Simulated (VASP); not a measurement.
All values below come from optB86b-vdW, VASP's PBE PAW potentials (set 64) (plane waves; VASP).

Input for VASP

### INCAR
```
! general
SYSTEM   = HgS
PREC     = Accurate
ENCUT    = 520
LREAL    = .FALSE.
LASPH    = .TRUE.

! electronic loop
EDIFF    = 1E-6
NELM     = 100
ALGO     = Normal
LMAXMIX  = 6

! smearing
ISMEAR   = 1
SIGMA    = 0.1

! functional
GGA      = MK
LUSE_VDW = .TRUE.
AGGAC    = 0.0
PARAM1   = 0.1234
PARAM2   = 1.0

! ions
IBRION   = 2
NSW      = 60
ISIF     = 3
EDIFFG   = -0.01

! output
LWAVE    = .FALSE.
LCHARG   = .FALSE.
```

KPOINTS:
```
K-points
0
gamma
 10 10 10
0 0 0
```

### POSCAR
```
HgS
1
    0.0000000000     2.9741922798     2.9741922798
    2.9741922798    -0.0000000000     2.9741922798
    2.9741922798     2.9741922798     0.0000000000
Hg S
1 1
Direct
  0.0000000000   0.0000000000   0.0000000000
  0.2500000000   0.2500000000   0.2500000000
```

POTCAR, in this order: Hg S (PBE.64 set). Program: vasp_std.

Q: What will the output report for the number of irreducible k-points (NKPTS), largest plane-wave count, number of space-group operations, FFT grid (NGX, NGY, NGZ)?

A: 
The number of irreducible k-points (NKPTS) is 47, the largest plane-wave count is 1428 and the number of space-group operations is 24. The FFT grid (NGX, NGY, NGZ) is 32 × 32 × 32.

The compound is HgS in the zinc blende structure, metacinnabar; cinnabar is the stable form. It was relaxed first, which changed the volume by +5 %. The start is the result of an earlier pass.
